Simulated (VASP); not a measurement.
An input for the unnamed code (written as the equivalent of a VASP run, and not itself run):

Unnamed-code input:
```yaml
crystal:
  lattice:
    - [2.1351588, -3.6982032, 0.0000000]
    - [2.1351588, 3.6982032, 0.0000000]
    - [0.0000000, 0.0000000, 9.5539064]
  atoms:
    - { symbol: Hg, position: [0.7326317, 1.0000000, 0.6666670] }
    - { symbol: Hg, position: [1.0000000, 0.7326317, 0.3333330] }
    - { symbol: Hg, position: [0.2673683, 0.2673683, 1.0000000] }
    - { symbol: S, position: [0.4794193, 0.0000000, 0.1666670] }
    - { symbol: S, position: [0.0000000, 0.4794193, 0.8333330] }
    - { symbol: S, position: [0.5205807, 0.5205807, 0.5000000] }
kpoints:
  mp_grid: { grid: [6, 6, 2] }
hamiltonian:
  xc: r2scan
  pseudopotentials: { kind: paw }
scf:
  occupations: { method: gaussian, width: 0.05 }
  max_iter: 100
relax:
  max_steps: 60
  f_tol: 0.02
  cell: {}
output: { forces: true, stress: true, eigenvalues: true }
```

Question: Translate this input to VASP (INCAR, KPOINTS, POSCAR, choice of POTCAR).

Answer: This is not unique; one that fits is 
### INCAR
```
SIGMA  =  0.05   # width (eV)
EDIFFG  =  -0.02
NSW  =  60
PREC  =  Accurate
LREAL  =  .FALSE.   # projection in real space or not
NELM  =  100   # most electronic steps
SYSTEM  =  HgS
LMIXTAU  =  .TRUE.
ISIF  =  3
LWAVE  =  .FALSE.
LASPH  =  .TRUE.
ALGO  =  Normal   # blocked Davidson
METAGGA  =  R2SCAN
ISMEAR  =  0   # Gaussian
LCHARG  =  .FALSE.
LMAXMIX  =  6   # l cut-off of mixed one-centre charges
ENCUT  =  400
EDIFF  =  1E-6
IBRION  =  2   # conjugate gradients
```

File KPOINTS:
```
Automatic
0
gamma
6 6 2
```

File POSCAR:
```
HgS
1
    2.1351588184    -3.6982032295    -0.0000000000
    2.1351588184     3.6982032295     0.0000000000
    0.0000000000    -0.0000000000     9.5539063577
Hg S
3 3
Direct
  0.7326317313   1.0000000000   0.6666670000
  1.0000000000   0.7326317313   0.3333330000
  0.2673682687   0.2673682687   1.0000000000
  0.4794193038   0.0000000000   0.1666670000
  0.0000000000   0.4794193038   0.8333330000
  0.5205806962   0.5205806962   0.5000000000
```

POTCAR, in this order: Hg S (PBE.64 set). Program: vasp_std.

Limits of the translation: each code has its own PAW files, so the cut-off isn't converted (ENCUT is set for VASP's; basis.ecutwfc is left out, and the unnamed code then takes the one that its files recommend); the unnamed code stops its SCF on the density residual and VASP on the energy change (EDIFF).

The compound is HgS in the cinnabar structure. This run relaxes it. Symmetry was kept, so distortions that lower it aren't found. The start is the result of an earlier pass.
